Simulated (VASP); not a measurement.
# LaAs2S4Cl (P4/mmm) in VASP: notebook

LaAs2S4Cl is run at these levels: PBE; tasks: single point, relaxation of cell and atoms.

Everything below comes from runs of VASP 6.6.1. Logs are shortened: lines on timing, memory, paths and dates and some standing lists are left out, and cuts for length are marked.

## (1) The cell of the first run

The structure is tetragonal, space group P4/mmm (No. 123). The conventional cell has a = 4.506 Å, b = 4.506 Å, c = 9.343 Å, α = 90.00°, β = 90.00°, γ = 90.00°. Within 3.9 Å of La (site symmetry 4/mmm) lie 8 S at 2.95 Å. Within 3.4 Å of As (site symmetry 4mm) lie 4 S at 2.50 Å and 1 As at 3.37 Å. Within 4.7 Å of Cl (site symmetry 4/mmm) lie 8 S at 3.57 Å and 8 As at 3.60 Å and 4 Cl at 4.51 Å and 2 La at 4.67 Å. Within 3.3 Å of S (site symmetry 2mm) lie 2 As at 2.50 Å and 2 La at 2.95 Å and 4 S at 3.19 Å.

## (2) Single point, PBE

INCAR

```
SYSTEM = LaAs2S4Cl
PREC     = Accurate       ! precision mode
ENCUT    = 520            ! plane-wave cutoff, eV
EDIFF    = 1E-6           ! SCF threshold, eV
ISMEAR   = 0              ! smearing method
SIGMA    = 0.03           ! smearing width, eV
LREAL    = .False.        ! projectors in reciprocal space
LASPH    = .True.         ! aspherical terms in the spheres
NELM     = 100            ! most SCF steps
ALGO     = Normal         ! electronic algorithm
ISIF     = 2              ! what is computed and relaxed
LWAVE    = .False.        ! write WAVECAR
LCHARG   = .True.         ! write CHGCAR
GGA      = PE             ! functional
LELF     = .True.         ! ELF
LVHAR    = .True.       
NBANDS   = 36             ! bands
```

KPOINTS

```
regular mesh
0
Gamma
  6 6 2
  0 0 0
```

POSCAR

```
LaAs2S4Cl
1.0
    4.5059222158      0.0000000000      0.0000000000
    0.0000000000      4.5059222158      0.0000000000
    0.0000000000      0.0000000000      9.3426310430
La As Cl S
1 2 1 4
Direct
    0.0000000000      0.0000000000      0.0000000000
    0.5000000000      0.5000000000      0.3198222016
    0.5000000000      0.5000000000      0.6801777984
    0.0000000000      0.0000000000      0.5000000000
    0.0000000000      0.5000000000      0.2041204933
    0.0000000000      0.5000000000      0.7958795067
    0.5000000000      0.0000000000      0.2041204933
    0.5000000000      0.0000000000      0.7958795067
```

Potentials or basis: VASP PAW PBE potentials, release 64 (La, As, Cl, S).

Launch:

```
cat potpaw_PBE.64/La/POTCAR potpaw_PBE.64/As/POTCAR potpaw_PBE.64/Cl/POTCAR potpaw_PBE.64/S/POTCAR > POTCAR
mpirun -np 1 vasp_std > vasp.out
```

OUTCAR:

```text
SYSTEM = LaAs2S4Cl
   PREC = Accurate
   ENCUT = 520
   EDIFF = 1E-6
   ISMEAR = 0
   LREAL = .False.
   LASPH = .True.
   NELM = 100
   ISIF = 2
   GGA = PE

 ion  position               nearest neighbor table
   1  0.000  0.000  0.000-   5 2.95   6 2.95   7 2.95   8 2.95   5 2.95   6 2.95   7 2.95   8 2.95

   2  0.500  0.500  0.320-   5 2.50   7 2.50   7 2.50   5 2.50
   3  0.500  0.500  0.680-   6 2.50   8 2.50   8 2.50   6 2.50
   4  0.000  0.000  0.500-
   5  0.000  0.500  0.204-   2 2.50   2 2.50   1 2.95   1 2.95
   6  0.000  0.500  0.796-   3 2.50   3 2.50   1 2.95   1 2.95
   7  0.500  0.000  0.204-   2 2.50   2 2.50   1 2.95   1 2.95
   8  0.500  0.000  0.796-   3 2.50   3 2.50   1 2.95   1 2.95

  LATTYP: Found a simple tetragonal cell.
 ALAT       =     4.5059222158
 C/A-ratio  =     2.0734115228

  Lattice vectors:

 A1 = (   4.5059222158,   0.0000000000,   0.0000000000)
 A2 = (   0.0000000000,   4.5059222158,   0.0000000000)
 A3 = (   0.0000000000,   0.0000000000,   9.3426310430)

Analysis of symmetry for initial positions (statically):
=====================================================================
 Subroutine PRICEL returns:
 Original cell was already a primitive cell.

 Routine SETGRP: Setting up the symmetry group for a
 simple tetragonal supercell.

 Subroutine GETGRP returns: Found 16 space group operations
 (whereof 16 operations were pure point group operations)
 out of a pool of 16 trial point group operations.

The static configuration has the point symmetry D_4h.

Analysis of symmetry for dynamics (positions and initial velocities):
=====================================================================
 Subroutine PRICEL returns:
 Original cell was already a primitive cell.

 Routine SETGRP: Setting up the symmetry group for a
 simple tetragonal supercell.

 Subroutine GETGRP returns: Found 16 space group operations
 (whereof 16 operations were pure point group operations)
 out of a pool of 16 trial point group operations.

The dynamic configuration has the point symmetry D_4h.

 Subroutine INISYM returns: Found 16 space group operations
 (whereof 16 operations are pure point group operations),
 and found     1 'primitive' translations

----------------------------------------------------------------------------------------

                                     Primitive cell

  volume of cell :     189.6866

  direct lattice vectors                    reciprocal lattice vectors
     4.505922216  0.000000000  0.000000000     0.221930152  0.000000000  0.000000000
     0.000000000  4.505922216  0.000000000     0.000000000  0.221930152  0.000000000
     0.000000000  0.000000000  9.342631043     0.000000000  0.000000000  0.107036229

  length of vectors
     4.505922216  4.505922216  9.342631043     0.221930152  0.221930152  0.107036229

  position of ions in fractional coordinates (direct lattice)
     0.000000000  0.000000000  0.000000000
     0.500000000  0.500000000  0.319822202
     0.500000000  0.500000000  0.680177798
     0.000000000  0.000000000  0.500000000
     0.000000000  0.500000000  0.204120493
     0.000000000  0.500000000  0.795879507
     0.500000000  0.000000000  0.204120493
     0.500000000  0.000000000  0.795879507

  ion indices of the primitive-cell ions
   primitive index   ion index
                 1           1
                 2           2
                 3           3
                 4           4
                 5           5
                 6           6
                 7           7
                 8           8

----------------------------------------------------------------------------------------

 KPOINTS: regular mesh

Automatic generation of k-mesh.
 Grid dimensions read from file:
 generate k-points for:    6    6    2

 Generating k-lattice:

  Cartesian coordinates                     Fractional coordinates (reciprocal lattice)
     0.036988359  0.000000000  0.000000000     0.166666667  0.000000000  0.000000000
     0.000000000  0.036988359  0.000000000     0.000000000  0.166666667  0.000000000
     0.000000000  0.000000000  0.053518115     0.000000000  0.000000000  0.500000000

  Length of vectors
     0.036988359  0.036988359  0.053518115

  Shift w.r.t. Gamma in fractional coordinates (k-lattice)
     0.000000000  0.000000000  0.000000000

 Subroutine IBZKPT returns following result:
 ===========================================

 Found     20 irreducible k-points:

 Following reciprocal coordinates:
            Coordinates               Weight
  0.000000  0.000000  0.000000      1.000000
  0.166667  0.000000  0.000000      4.000000
  0.333333  0.000000  0.000000      4.000000
  0.500000  0.000000  0.000000      2.000000
  0.166667  0.166667  0.000000      4.000000
  0.333333  0.166667  0.000000      8.000000
[... 12 lines left out ...]
  0.500000  0.333333  0.500000      4.000000
  0.500000  0.500000  0.500000      1.000000
   k-points           NKPTS =     20   k-points in BZ     NKDIM =     20   number of bands    NBANDS=     36
   number of dos      NEDOS =    301   number of ions     NIONS =      8
   total plane-waves  NPLWV =  90720
   dimension x,y,z NGX =    36 NGY =   36 NGZ =   70
   dimension x,y,z NGXF=    72 NGYF=   72 NGZF=  140
   ions per type =               1   2   1   4
   NGX,Y,Z   is equivalent  to a cutoff of  13.28, 13.28, 12.46 a.u.
   NGXF,Y,Z  is equivalent  to a cutoff of  26.56, 26.56, 24.91 a.u.
 SYSTEM =  LaAs2S4Cl
   PREC   = accura    normal or accurate (medium, high low for compatibility)
   ISTART =      0    job   : 0-new  1-cont  2-samecut
   ICHARG =      2    charge: 1-file 2-atom 10-const
   ISPIN  =      1    spin polarized calculation?
   LNONCOLLINEAR =      F non collinear calculations
   LSORBIT =      F    spin-orbit coupling
   LASPH  =      T    aspherical Exc in radial PAW
   ENCUT  =  520.0 eV  38.22 Ry    6.18 a.u.   8.38  8.38 17.37*2*pi/ulx,y,z
   NELM   =    100;   NELMIN=  2; NELMDL= -5     # of ELM steps
   EDIFF  = 0.1E-05   stopping-criterion for ELM
   LREAL  =      F    real-space projection
   EDIFFG = 0.1E-04   stopping-criterion for IOM
   NSW    =      0    number of steps for IOM
   IBRION =     -1    ionic relax: 0-MD 1-quasi-New 2-CG
   NFREE  =      0    steps in history (QN), initial steepest desc. (CG)
   ISIF   =      2    stress and relaxation
   ISYM   =      2    0-nonsym 1-usesym 2-fastsym
   POTIM  = 0.5000    time-step for ionic-motion
   TEBEG  =    0.0;   TEEND  =   0.0 temperature during run
   PSTRESS=    0.0 pullay stress
   NELECT =      52.0000    total number of electrons
   NUPDOWN=      -1.0000    fix difference up-down
   EMIN   =  10.00;   EMAX   =-10.00  energy-range for DOS
   EFERMI =   0.00;   METHOD = LEGACY
   ISMEAR =     0;   SIGMA  =   0.03  broadening in eV -4-tet -1-fermi 0-gaus
   EFERMI_NEDOS =   21; number of points for ismear=-14 and -15
   IALGO  =     38    algorithm
   IMIX   =      4    mixing-type and parameters
     AMIX     =   0.40;   BMIX     =  1.00
     AMIX_MAG =   1.60;   BMIX_MAG =  1.00
  volume/ion in A,a.u.               =      23.71       160.01
  Fermi-wavevector in a.u.,A,eV,Ry     =   1.063483  2.009691 15.388127  1.130995
  Thomas-Fermi vector in A             =   2.198969
   LORBIT       =      0    0 simple, 1 ext, 2 COOP (PROOUT), +10 PAW based schemes
   GGA     = PE    functional components
   LHFCALC =     F    Hartree Fock is set to
   AEXX    =    0.0000 exact exchange contribution
   IVDW    =     0    specifies the selected vdW correction
   LEPSILON=     F    determine dielectric tensor
   LRPA    =     F    only Hartree local field effects (RPA)
 non-spin polarized calculation
 Gauss-broadening in eV      SIGMA  =   0.03
  energy-cutoff  :      520.00
  volume of cell :      189.69
 maximum number of plane-waves:      5136
 NGX is ok and might be reduce to    36
   NGX = 17   NGY = 17   NGZ = 35

 number of electron      51.9999999 magnetization

 Free energy of the ion-electron system (eV)
  ---------------------------------------------------
  ext. energy  EPLUGINS =         0.00000000
  ---------------------------------------------------
  free energy    TOTEN  =       -37.15214831 eV

  energy without entropy =      -37.14900816  energy(sigma->0) =      -37.15057823

 E-fermi :   4.0516     XC(G=0):  -9.3254

 val. band max:        4.0509336991   @ k =   0.5000   0.3333   0.0000
 cond. band min:       4.0555085699   @ k =   0.3333   0.3333   0.0000
 fundamental gap:      0.0045748708
 Fermi energy:         4.0515694816

 k-point     1 :       0.0000    0.0000    0.0000
  band No.  band energies     occupation
      1     -27.5799      2.00000
      2     -11.8601      2.00000
      3     -11.3825      2.00000
      4     -11.3825      2.00000
      5     -10.2274      2.00000
      6      -9.4424      2.00000
[... 28 lines left out ...]
     35       7.4871      0.00000
     36       7.5904      0.00000

 k-point     2 :       0.1667    0.0000    0.0000
  band No.  band energies     occupation
      1     -27.5775      2.00000
      2     -11.7915      2.00000
      3     -11.5180      2.00000
      4     -11.3783      2.00000
      5     -10.0168      2.00000
      6      -9.3934      2.00000
[... 28 lines left out ...]
     35       7.4663      0.00000
     36       7.5779      0.00000

 k-point     3 :       0.3333    0.0000    0.0000
  band No.  band energies     occupation
      1     -27.5726      2.00000
      2     -11.7376      2.00000
      3     -11.6401      2.00000
      4     -11.3698      2.00000
      5      -9.5093      2.00000
      6      -9.2877      2.00000
[... 28 lines left out ...]
     35       7.4174      0.00000
     36       7.5425      0.00000
[... 586 lines left out ...]
 k-point    19 :       0.5000    0.3333    0.5000
  band No.  band energies     occupation
      1     -27.5629      2.00000
      2     -11.7865      2.00000
      3     -11.6801      2.00000
      4     -11.4166      2.00000
      5      -8.6906      2.00000
      6      -8.6615      2.00000
[... 28 lines left out ...]
     35       7.3069      0.00000
     36       7.3825      0.00000

 k-point    20 :       0.5000    0.5000    0.5000
  band No.  band energies     occupation
      1     -27.5605      2.00000
      2     -11.7718      2.00000
      3     -11.7718      2.00000
      4     -11.3654      2.00000
      5      -8.6594      2.00000
      6      -8.1585      2.00000
[... 28 lines left out ...]
     35       7.3130      0.00000
     36       7.3967      0.00000

------------------------ aborting loop because EDIFF is reached ----------------------------------------

  FORCE on cell =-STRESS in cart. coord.  units (eV):
  Direction    XX          YY          ZZ          XY          YZ          ZX
  --------------------------------------------------------------------------------------
  -------------------------------------------------------------------------------------
  Total       -0.0443338     -0.0443338     -0.1023718      0.0000000      0.0000000      0.0000000
  in kB       -0.3744632     -0.3744632     -0.8646778      0.0000000      0.0000000      0.0000000
  external PRESSURE =      -0.5378680 kB  Pullay stress =       0.0000000 kB

 VOLUME and BASIS-vectors are now :
 -----------------------------------------------------------------------------
  energy-cutoff  :      520.00
  volume of cell :      189.69
      direct lattice vectors                 reciprocal lattice vectors
     4.505922216  0.000000000  0.000000000     0.221930152  0.000000000  0.000000000
     0.000000000  4.505922216  0.000000000     0.000000000  0.221930152  0.000000000
     0.000000000  0.000000000  9.342631043     0.000000000  0.000000000  0.107036229

 POSITION                                       TOTAL-FORCE (eV/Angst)
 -----------------------------------------------------------------------------------
      0.00000      0.00000      0.00000        -0.000000      0.000000      0.000000
      2.25296      2.25296      2.98798        -0.000000      0.000000      0.011685
      2.25296      2.25296      6.35465        -0.000000     -0.000000     -0.011685
      0.00000      0.00000      4.67132        -0.000000      0.000000      0.000000
      0.00000      2.25296      1.90702         0.000000      0.000000     -0.007047
      0.00000      2.25296      7.43561        -0.000000     -0.000000      0.007047
      2.25296      0.00000      1.90702        -0.000000     -0.000000     -0.007047
      2.25296      0.00000      7.43561         0.000000     -0.000000      0.007047
 -----------------------------------------------------------------------------------
    total drift:                                0.000000     -0.000000     -0.000000

  FREE ENERGIE OF THE ION-ELECTRON SYSTEM (eV)
  ---------------------------------------------------
  free  energy   TOTEN  =       -37.1521483056 eV

  energy  without entropy=      -37.1490081569  energy(sigma->0) =      -37.15057823
```

It took 85 s on 1 thread of Intel Xeon 6975P-C (Granite Rapids), shared host; peak memory 0.39 GiB.

Results:

```
Free energy            : -37.1521 eV
Pressure               : -0.1 GPa
Largest force          : 0.012 eV/Å
Band gap on the k mesh : zero (bands 26 and 27 overlap by 0.92 eV)
```

Forces in eV/Å, atoms in the order of the input:
```
La   0.000  0.000  0.000
As   0.000  0.000  0.012
As   0.000  0.000 -0.012
Cl   0.000  0.000  0.000
S    0.000  0.000 -0.007
S    0.000  0.000  0.007
S    0.000  0.000 -0.007
S    0.000  0.000  0.007
```

Caveat: spin-orbit coupling is left out, which moves the levels of the heavy elements.

[end of part 1 of 2]
